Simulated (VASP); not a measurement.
Calculation: r2SCAN meta-GGA, VASP's PBE PAW potentials (set 64) (plane waves; VASP).

A VASP calculation is set up with these files.

**INCAR**
```
LMAXMIX=4
LWAVE=.False.
ENCUT=400   # plane-wave cut-off (eV)
EDIFF=1E-8
ISMEAR=1   # Methfessel-Paxton
IBRION=1
LASPH=.True.
METAGGA=R2SCAN
SYSTEM=FeCo
ISPIN=2
EDIFFG=-0.001   # ionic stop
NELM=100   # most electronic steps
ALGO=Normal
NSW=30
SIGMA=0.1
LCHARG=.False.
LMIXTAU=.True.
PREC=Accurate
LORBIT=10
ISIF=2   # forces and stress, cell fixed
LREAL=.False.   # projection in real space or not
```

POSCAR:
```
FeCo
1
    2.8329298539     0.0000000000    -0.0000000000
    0.0000000000     2.8329298539     0.0000000000
    0.0000000000     0.0000000000     2.8329298539
Fe Co
1 1
Direct
  0.0000000000   0.0000000000   0.0000000000
  0.5000000000   0.5000000000   0.5000000000
```

**KPOINTS**
```
Automatic
0
Gamma
12 12 12
```

POTCAR, in this order: Fe Co (PBE.64 set). Program: vasp_std. The INCAR's line for the spin-polarised start is left out here.

The run has a spin-polarised start.

### Question
Estimate the energy per atom (σ→0), cell moment, band gap (on the k-mesh).

### Answer

The energy per atom (σ→0) is -14.010 eV/atom, the cell moment is 4.79 μB and the band gap (on the k-mesh) is none (metal, semimetal or under 0.01 eV).

File OSZICAR:
```
...
DAV:  13    -0.280209263893E+02    0.16373E-04   -0.39438E-04  5850   0.337E-01    0.542E-02
DAV:  14    -0.280209601506E+02   -0.33761E-04   -0.51162E-05  5858   0.129E-01    0.210E-02
DAV:  15    -0.280209612398E+02   -0.10892E-05   -0.95647E-06  6120   0.656E-02    0.534E-03
DAV:  16    -0.280209603090E+02    0.93087E-06   -0.19983E-06  5800   0.262E-02    0.370E-03
DAV:  17    -0.280209609007E+02   -0.59174E-06   -0.28710E-07  6146   0.909E-03    0.252E-03
DAV:  18    -0.280209609031E+02   -0.24438E-08   -0.16068E-07  5574   0.917E-03    0.750E-04
DAV:  19    -0.280209609020E+02    0.11839E-08   -0.36527E-08  3526   0.437E-03
   1 F= -.28020961E+02 E0= -.28020944E+02  d E =-.280210E+02  mag=     4.7855
```

The structure comes from a computed database's FeCo entry (Pm-3m); how it stands against other phases isn't given here. It was relaxed first. The start is the result of an earlier pass.
